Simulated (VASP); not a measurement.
All values below come from r2SCAN meta-GGA, VASP's PBE PAW potentials (set 64) (plane waves; VASP).

VASP input:

### KPOINTS_OPT
```
k-points along high-symmetry lines
10
Line-mode
Reciprocal
  0.000000   0.000000   0.000000 ! GAMMA
  0.500000  -0.500000   0.500000 ! H

  0.500000  -0.500000   0.500000 ! H
  0.000000   0.000000   0.500000 ! N

  0.000000   0.000000   0.500000 ! N
  0.000000   0.000000   0.000000 ! GAMMA

  0.000000   0.000000   0.000000 ! GAMMA
  0.250000   0.250000   0.250000 ! P

  0.250000   0.250000   0.250000 ! P
  0.500000  -0.500000   0.500000 ! H

  0.250000   0.250000   0.250000 ! P
  0.000000   0.000000   0.500000 ! N
```

KPOINTS:
```
Automatic mesh
0
gamma
  5 5 5
0 0 0
```

INCAR:
```
SYSTEM = Sc4C3
PREC = Accurate
ENCUT = 520
EDIFF = 1E-7
NELM = 100
ALGO = Normal
LREAL = Auto
LASPH = .TRUE.
ISMEAR = -5
METAGGA = R2SCAN
LMIXTAU = .TRUE.
LMAXMIX = 4
LWAVE = .FALSE.
LCHARG = .FALSE.
LORBIT = 11
NEDOS = 601
ISIF = 2
LEFG = .TRUE.
```

### POSCAR
```
Sc4C3
3.6077160
 -1.0000000195   1.0000000195   1.0000000195
  1.0000000195  -1.0000000195   1.0000000195
  1.0000000195   1.0000000195  -1.0000000195
Sc C
8 6
Direct
  0.0988170303   0.5000000000   0.0000000000
  0.5000000000   0.0000000000   0.5988170303
  0.0000000000   0.0988170303   0.5000000000
  0.9011829697   0.9011829697   0.9011829697
  0.4011829697   0.4011829697   0.4011829697
  0.0000000000   0.5988170303   0.5000000000
  0.5000000000   0.0000000000   0.0988170303
  0.5988170303   0.5000000000   0.0000000000
  0.8750000000   0.2500000000   0.1250000000
  0.7500000000   0.3750000000   0.6250000000
  0.6250000000   0.7500000000   0.3750000000
  0.2500000000   0.1250000000   0.8750000000
  0.1250000000   0.8750000000   0.2500000000
  0.3750000000   0.6250000000   0.7500000000
```

POTCAR, in this order: Sc_sv C (PBE.64 set). Program: vasp_std.

What VASP printed:

### OUTCAR
```
 ion  position               nearest neighbor table
   1  0.099  0.500  0.000-  13 2.26  10 2.26   9 2.26   7 2.98   5 2.98   3 2.98   8 3.12   8 3.12
                             2 3.28   6 3.28   6 3.28   4 3.28   4 3.28   2 3.28
   2  0.500  0.000  0.599-  10 2.26  11 2.26  13 2.26   8 2.98   4 2.98   6 2.98   7 3.12   7 3.12
                             1 3.28   5 3.28   5 3.28   1 3.28   3 3.28   3 3.28
   3  0.000  0.099  0.500-  11 2.26  12 2.26  13 2.26   5 2.98   1 2.98   7 2.98   6 3.12   6 3.12
                             2 3.28   4 3.28   4 3.28   8 3.28   2 3.28   8 3.28
   4  0.901  0.901  0.901-   9 2.26  12 2.26  13 2.26   2 2.98   6 2.98   8 2.98   5 3.12   5 3.12
                             7 3.28   1 3.28   7 3.28   3 3.28   1 3.28   3 3.28
   5  0.401  0.401  0.401-  10 2.26  11 2.26  14 2.26   1 2.98   3 2.98   7 2.98   4 3.12   4 3.12
                             6 3.28   8 3.28   2 3.28   2 3.28   8 3.28   6 3.28
   6  0.000  0.599  0.500-  14 2.26  10 2.26   9 2.26   4 2.98   2 2.98   8 2.98   3 3.12   3 3.12
                             5 3.28   1 3.28   1 3.28   7 3.28   5 3.28   7 3.28
   7  0.500  0.000  0.099-   9 2.26  12 2.26  14 2.26   5 2.98   3 2.98   1 2.98   2 3.12   2 3.12
                             8 3.28   4 3.28   6 3.28   8 3.28   4 3.28   6 3.28
   8  0.599  0.500  0.000-  11 2.26  12 2.26  14 2.26   6 2.98   4 2.98   2 2.98   1 3.12   1 3.12
                             7 3.28   5 3.28   5 3.28   7 3.28   3 3.28   3 3.28
   9  0.875  0.250  0.125-   7 2.26   4 2.26   6 2.26   1 2.26
  10  0.750  0.375  0.625-   2 2.26   1 2.26   5 2.26   6 2.26
  11  0.625  0.750  0.375-   2 2.26   3 2.26   5 2.26   8 2.26
  12  0.250  0.125  0.875-   3 2.26   4 2.26   7 2.26   8 2.26
  13  0.125  0.875  0.250-   1 2.26   2 2.26   3 2.26   4 2.26
  14  0.375  0.625  0.750-   6 2.26   5 2.26   7 2.26   8 2.26
  LATTYP: Found a body centered cubic cell.
 ALAT       =     7.2154321406
 Subroutine PRICEL returns:
 Original cell was already a primitive cell.
 Subroutine GETGRP returns: Found 24 space group operations
The static configuration has the point symmetry C_3 .
 The point group associated with its full space group is T_d .
The dynamic configuration has the point symmetry C_3 .
 Subroutine INISYM returns: Found 24 space group operations
 Subroutine IBZKPT returns following result:
 Found     10 irreducible k-points:

 Following reciprocal coordinates:
            Coordinates               Weight
  0.000000  0.000000  0.000000      1.000000
  0.200000  0.000000  0.000000     12.000000
  0.400000  0.000000  0.000000     12.000000
  0.200000  0.200000  0.000000     24.000000
  0.400000  0.200000  0.000000     24.000000
  0.200000  0.200000  0.200000      8.000000
 -0.200000  0.200000  0.200000      6.000000
 -0.400000  0.400000  0.200000     24.000000
 -0.400000 -0.400000  0.200000      8.000000
 -0.400000  0.400000  0.400000      6.000000
   k-points           NKPTS =     10   k-points in BZ     NKDIM =     10   number of bands    NBANDS=     67
   number of dos      NEDOS =    601   number of ions     NIONS =     14
   total plane-waves  NPLWV = 110592
   dimension x,y,z NGX =    48 NGY =   48 NGZ =   48
   dimension x,y,z NGXF=    96 NGYF=   96 NGZF=   96
   ions per type =               8   6
   PREC   = accura    normal or accurate (medium, high low for compatibility)
   ISTART =      0    job   : 0-new  1-cont  2-samecut
   ICHARG =      2    charge: 1-file 2-atom 10-const
   ISPIN  =      1    spin polarized calculation?
   LNONCOLLINEAR =      F non collinear calculations
   LSORBIT =      F    spin-orbit coupling
   INIWAV =      1    electr: 0-lowe 1-rand  2-diag
   ENCUT  =  520.0 eV  38.22 Ry    6.18 a.u.  11.62 11.62 11.62*2*pi/ulx,y,z
   NELM   =    100;   NELMIN=  2; NELMDL= -5     # of ELM steps
   EDIFF  = 0.1E-06   stopping-criterion for ELM
   LREAL  =      T    real-space projection
   NLSPLINE    = F    spline interpolate recip. space projectors
   LMAXMIX     =    4 max onsite mixed and CHGCAR
   VOSKOWN=      0    Vosko Wilk Nusair interpolation
   EDIFFG = 0.1E-05   stopping-criterion for IOM
   NSW    =      0    number of steps for IOM
   NBLOCK =      1;   KBLOCK =      1    inner block; outer block
   IBRION =     -1    ionic relax: 0-MD 1-quasi-New 2-CG
   NFREE  =      0    steps in history (QN), initial steepest desc. (CG)
   ISIF   =      2    stress and relaxation
   ISYM   =      2    0-nonsym 1-usesym 2-fastsym
   TEIN   =    0.0    initial temperature
...
```

### OSZICAR
```
       N       E                     dE             d eps       ncg     rms          rms(c)
DAV:   1     0.229223785279E+04    0.22922E+04   -0.49135E+04  1340   0.187E+03
DAV:   2     0.116126272536E+03   -0.21761E+04   -0.21468E+04  1828   0.859E+02
DAV:   3    -0.183454852445E+03   -0.29958E+03   -0.28370E+03  2223   0.379E+02
DAV:   4    -0.211732604767E+03   -0.28278E+02   -0.27817E+02  2184   0.884E+01
DAV:   5    -0.212860349418E+03   -0.11277E+01   -0.11244E+01  2128   0.226E+01    0.382E+01
DAV:   6    -0.163236233536E+03    0.49624E+02   -0.20734E+02  1944   0.752E+01    0.120E+01
DAV:   7    -0.157080270077E+03    0.61560E+01   -0.14490E+01  2104   0.225E+01    0.671E+00
DAV:   8    -0.159229864504E+03   -0.21496E+01   -0.65075E+00  1760   0.106E+01    0.325E+00
DAV:   9    -0.159206297448E+03    0.23567E-01   -0.20854E+00  2024   0.758E+00    0.421E-01
DAV:  10    -0.159533030726E+03   -0.32673E+00   -0.55288E-01  1624   0.397E+00    0.289E-01
DAV:  11    -0.159568170099E+03   -0.35139E-01   -0.10705E-01  1720   0.184E+00    0.201E-01
DAV:  12    -0.159573999840E+03   -0.58297E-02   -0.73158E-03  2296   0.523E-01    0.169E-01
DAV:  13    -0.159573084953E+03    0.91489E-03   -0.16202E-03  1808   0.251E-01    0.853E-02
DAV:  14    -0.159577493859E+03   -0.44089E-02   -0.75803E-03  1688   0.466E-01    0.425E-02
DAV:  15    -0.159578443782E+03   -0.94992E-03   -0.55675E-04  2072   0.165E-01    0.328E-02
DAV:  16    -0.159578447630E+03   -0.38472E-05   -0.26145E-05  2152   0.300E-02    0.327E-02
DAV:  17    -0.159578447622E+03    0.72760E-08   -0.43644E-07  1368   0.506E-03
   1 F= -.15957845E+03 E0= -.15957845E+03  d E =0.000000E+00
       N       E                     dE             ncg
       N       E                     dE             ncg
       N       E                     dE             ncg
       N       E                     dE             ncg
       N       E                     dE             ncg
       N       E                     dE             ncg
```

File OUTCAR:
```
------------------------ aborting loop because EDIFF is reached ----------------------------------------
  FORCE on cell =-STRESS in cart. coord.  units (eV):
  Direction    XX          YY          ZZ          XY          YZ          ZX
  --------------------------------------------------------------------------------------
  Total        0.1672293      0.1672293      0.1672293      0.0000000     -0.0000000      0.0000000
  in kB        1.4264811      1.4264811      1.4264811      0.0000000     -0.0000000      0.0000000
  external PRESSURE =       1.4264811 kB  Pullay stress =       0.0000000 kB
  volume of cell :      187.83
      direct lattice vectors                 reciprocal lattice vectors
    -3.607716070  3.607716070  3.607716070     0.000000000  0.138591838  0.138591838
     3.607716070 -3.607716070  3.607716070     0.138591838  0.000000000  0.138591838
     3.607716070  3.607716070 -3.607716070     0.138591838  0.138591838  0.000000000
 POSITION                                       TOTAL-FORCE (eV/Angst)
 -----------------------------------------------------------------------------------
      1.44735     -1.44735      2.16036         0.003402     -0.003402     -0.003402
      0.35650      3.96422     -0.35650        -0.003402     -0.003402      0.003402
      2.16036      1.44735     -1.44735        -0.003402      0.003402     -0.003402
      3.25121      3.25121      3.25121         0.003402      0.003402      0.003402
      1.44735      1.44735      1.44735         0.003402      0.003402      0.003402
      3.96422     -0.35650      0.35650        -0.003402      0.003402     -0.003402
     -1.44735      2.16036      1.44735        -0.003402     -0.003402      0.003402
     -0.35650      0.35650      3.96422         0.003402     -0.003402     -0.003402
     -1.80386      2.70579      3.60772        -0.000000      0.000000     -0.000000
      0.90193      3.60772      1.80386        -0.000000      0.000000     -0.000000
      1.80386      0.90193      3.60772        -0.000000      0.000000     -0.000000
      2.70579      3.60772     -1.80386        -0.000000      0.000000     -0.000000
      3.60772     -1.80386      2.70579        -0.000000      0.000000     -0.000000
      3.60772      1.80386      0.90193        -0.000000      0.000000     -0.000000
 -----------------------------------------------------------------------------------
    total drift:                                0.000000      0.000000      0.000001
  FREE ENERGIE OF THE ION-ELECTRON SYSTEM (eV)
  ---------------------------------------------------
  free  energy   TOTEN  =      -159.5784476223 eV

  energy  without entropy=     -159.5784476223  energy(sigma->0) =     -159.57844762

 total charge

# of ion       s       p       d       tot
------------------------------------------
    1        2.221   6.212   1.136   9.569
    2        2.221   6.212   1.136   9.569
    3        2.221   6.212   1.136   9.569
    4        2.221   6.212   1.136   9.569
    5        2.221   6.212   1.136   9.569
    6        2.221   6.212   1.136   9.569
    7        2.221   6.212   1.136   9.569
    8        2.221   6.212   1.136   9.569
    9        0.879   1.455   0.000   2.335
   10        0.879   1.455   0.000   2.335
   11        0.879   1.455   0.000   2.335
   12        0.879   1.455   0.000   2.335
   13        0.879   1.455   0.000   2.335
   14        0.879   1.455   0.000   2.335
--------------------------------------------------
tot         23.048  58.424   9.085  90.556

 Electric field gradients after diagonalization (V/A^2)
 (convention: |V_zz| > |V_xx| > |V_yy|)
----------------------------------------------------------------------
 ion       V_xx      V_yy      V_zz     asymmetry (V_yy - V_xx)/ V_zz
----------------------------------------------------------------------
   1      -7.553    -7.551    15.104       0.000
   2      -7.553    -7.551    15.104       0.000
   3      -7.553    -7.551    15.104       0.000
   4      -7.552    -7.552    15.104       0.000
   5      -7.552    -7.552    15.104       0.000
   6      -7.553    -7.551    15.104       0.000
   7      -7.553    -7.551    15.104       0.000
   8      -7.553    -7.551    15.104       0.000
   9     -11.611   -11.609    23.221       0.000
  10     -11.611   -11.609    23.221       0.000
  11     -11.611   -11.609    23.221       0.000
  12     -11.611   -11.609    23.221       0.000
  13     -11.611   -11.609    23.221       0.000
  14     -11.611   -11.609    23.221       0.000
```
(Selected blocks of OUTCAR.)

OUTCAR:
```
 val. band max:        5.6228954579   @ k =   0.0000   0.0000   0.0000

 cond. band min:       6.1984880188   @ k =   0.0000   0.0000   0.0000


 Fermi energy:         5.6741845209

 k-point     1 :       0.0000    0.0000    0.0000
  band No.  band energies     occupation
      1     -45.3518      2.00000
      2     -45.2528      2.00000
      3     -45.2494      2.00000
      4     -45.2494      2.00000
      5     -45.2494      2.00000
      6     -45.2355      2.00000
      7     -45.2355      2.00000
      8     -45.2355      2.00000
      9     -23.3181      2.00000
     10     -23.3181      2.00000
     11     -23.3181      2.00000
     12     -23.3151      2.00000
     13     -23.3151      2.00000
     14     -23.2608      2.00000
     15     -23.0428      2.00000
     16     -23.0428      2.00000
     17     -23.0428      2.00000
     18     -22.9637      2.00000
     19     -22.9637      2.00000
     20     -22.9353      2.00000
     21     -22.9352      2.00000
     22     -22.9352      2.00000
     23     -22.8897      2.00000
     24     -22.8372      2.00000
     25     -22.8372      2.00000
     26     -22.8372      2.00000
     27     -22.8256      2.00000
     28     -22.8256      2.00000
     29     -22.8256      2.00000
     30     -22.7535      2.00000
     31     -22.7535      2.00000
     32     -22.7535      2.00000
     33      -5.8077      2.00000
     34      -4.0762      2.00000
     35      -4.0762      2.00000
     36      -4.0762      2.00000
     37      -3.6774      2.00000
     38      -3.6774      2.00000
     39       1.5342      2.00000
     40       1.5342      2.00000
     41       1.5342      2.00000
     42       2.5853      2.00000
     43       2.5853      2.00000
     44       2.5853      2.00000
     45       2.7716      2.00000
     46       3.5524      2.00000
     47       3.5524      2.00000
     48       3.5524      2.00000
     49       3.6262      2.00000
     50       3.6262      2.00000
     51       3.7510      2.00000
...
```

The structure comes from a computed database's Sc4C3 entry (I-43d); how it stands against other phases isn't given here. It was relaxed first.
